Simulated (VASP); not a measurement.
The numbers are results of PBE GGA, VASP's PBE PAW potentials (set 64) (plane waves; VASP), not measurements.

The input files of a VASP run:

**POSCAR**
```
Tb
11.236850
  0.1588169282  -0.2784234906   0.0000000000
  0.1588169282   0.2784234906   0.0000000000
  0.0000000000   0.0000000000   0.5000000000
Tb
2
Cart
  0.1588169282   0.0928080158   0.1250000000
  0.1612258634  -0.0928080158   0.3750000000
```

INCAR:
```
! general
SYSTEM  = Tb
PREC    = Accurate
ENCUT   = 400   ! plane-wave cut-off (eV)
LREAL   = .FALSE.
LASPH   = .TRUE.

! electronic loop
EDIFF   = 1E-6
NELM    = 100   ! most electronic steps
ALGO    = Normal
LMAXMIX = 6   ! l cut-off of mixed one-centre charges

! smearing
ISMEAR  = 1
SIGMA   = 0.1   ! width (eV)

! functional
GGA     = PE

! ions
ISIF    = 2

! output
LWAVE   = .FALSE.
LCHARG  = .FALSE.
```

### KPOINTS
```
Automatic mesh
0
gamma
 11 11 6
0 0 0
```

POTCAR, in this order: Tb_3 (PBE.64 set). Program: vasp_std.

The run wrote:

**OSZICAR**
```
       N       E                     dE             d eps       ncg     rms          rms(c)
DAV:   1     0.358620662643E+02    0.35862E+02   -0.78933E+03  6368   0.102E+03
DAV:   2    -0.731477618724E+01   -0.43177E+02   -0.42120E+02  6934   0.224E+02
DAV:   3    -0.905916470036E+01   -0.17444E+01   -0.16195E+01  8636   0.277E+01
DAV:   4    -0.909648544011E+01   -0.37321E-01   -0.35209E-01  7123   0.404E+00
DAV:   5    -0.909746765108E+01   -0.98221E-03   -0.98148E-03  9147   0.524E-01    0.240E+01
DAV:   6    -0.909994750673E+01   -0.24799E-02   -0.21256E-02  7286   0.124E+00    0.143E+01
DAV:   7    -0.910910084879E+01   -0.91533E-02   -0.39239E-02  7381   0.169E+00    0.222E-01
DAV:   8    -0.910879244134E+01    0.30841E-03   -0.21546E-03  7214   0.377E-01    0.614E-02
DAV:   9    -0.910879737389E+01   -0.49326E-05   -0.21470E-04  7774   0.115E-01    0.324E-02
DAV:  10    -0.910879102454E+01    0.63494E-05   -0.30825E-05  7139   0.413E-02    0.376E-02
DAV:  11    -0.910879209864E+01   -0.10741E-05   -0.40920E-06  6924   0.154E-02    0.109E-03
DAV:  12    -0.910879234313E+01   -0.24449E-06   -0.28001E-07  3682   0.474E-03
   1 F= -.91087923E+01 E0= -.91089106E+01  d E =0.354854E-03
```

OUTCAR:
```
------------------------ aborting loop because EDIFF is reached ----------------------------------------
  FORCE on cell =-STRESS in cart. coord.  units (eV):
  Direction    XX          YY          ZZ          XY          YZ          ZX
  --------------------------------------------------------------------------------------
  Total        0.7015101      0.3966109      0.4994423     -0.0309230      0.0000000      0.0000000
  in kB       17.9146414     10.1283533     12.7543847     -0.7896893      0.0000000      0.0000000
  external PRESSURE =      13.5991265 kB  Pullay stress =       0.0000000 kB
  volume of cell :       62.74
      direct lattice vectors                 reciprocal lattice vectors
     1.784602000 -3.128603000  0.000000000     0.280174515 -0.159815739  0.000000000
     1.784602000  3.128603000  0.000000000     0.280174515  0.159815739  0.000000000
     0.000000000  0.000000000  5.618425000     0.000000000  0.000000000  0.177985823
 POSITION                                       TOTAL-FORCE (eV/Angst)
 -----------------------------------------------------------------------------------
      1.78460      1.04287      1.40461         0.025898     -0.014962      0.000000
      1.81167     -1.04287      4.21382        -0.025898      0.014962      0.000000
 -----------------------------------------------------------------------------------
    total drift:                                0.000003      0.000000      0.000000
  FREE ENERGIE OF THE ION-ELECTRON SYSTEM (eV)
  ---------------------------------------------------
  free  energy   TOTEN  =        -9.1087923431 eV

  energy  without entropy=       -9.1091471975  energy(sigma->0) =       -9.10891063
```
(Selected blocks of OUTCAR.)

**OUTCAR**
```
 val. band max:        3.3926248526   @ k =   0.0909   0.4545  -0.3333

 cond. band min:       3.3958657287   @ k =  -0.3636   0.3636   0.5000


 Fermi energy:         3.3926495166

 k-point     1 :       0.0000    0.0000    0.0000
  band No.  band energies     occupation
      1     -19.6057      2.00000
      2     -18.9481      2.00000
      3     -18.9364      2.00000
      4     -18.8205      2.00000
      5     -18.8103      2.00000
      6     -18.7604      2.00000
      7      -1.6169      2.00000
      8       1.1793      2.00000
      9       4.8613     -0.00000
     10       5.0124     -0.00000
     11       5.1980     -0.00000
     12       5.4854      0.00000
     13       5.7460      0.00000

 k-point     2 :       0.0909    0.0000    0.0000
  band No.  band energies     occupation
      1     -19.5848      2.00000
      2     -18.9867      2.00000
      3     -18.9553      2.00000
      4     -18.8566      2.00000
      5     -18.8249      2.00000
      6     -18.7706      2.00000
      7      -1.4120      2.00000
      8       1.3763      2.00000
      9       4.5804     -0.00000
     10       4.6597     -0.00000
     11       5.2703     -0.00000
     12       5.6281      0.00000
     13       5.8511      0.00000

 k-point     3 :       0.0000    0.0909    0.0000
  band No.  band energies     occupation
      1     -19.5854      2.00000
      2     -18.9796      2.00000
      3     -18.9624      2.00000
      4     -18.8607      2.00000
      5     -18.8207      2.00000
      6     -18.7700      2.00000
      7      -1.4123      2.00000
      8       1.3739      2.00000
      9       4.5657     -0.00000
     10       4.6805     -0.00000
     11       5.2466     -0.00000
     12       5.6092      0.00000
     13       5.8418      0.00000

 k-point     4 :       0.1818    0.0000    0.0000
  band No.  band energies     occupation
      1     -19.5253      2.00000
      2     -19.0998      2.00000
      3     -18.9944      2.00000
...
```

The 4f electrons are frozen in the core of the lanthanide potential, so 4f levels, which can set the real gap, and their magnetism are missing.

The compound is Tb in the hcp structure. The cell was not relaxed at this level, atoms are displaced from their ideal sites.
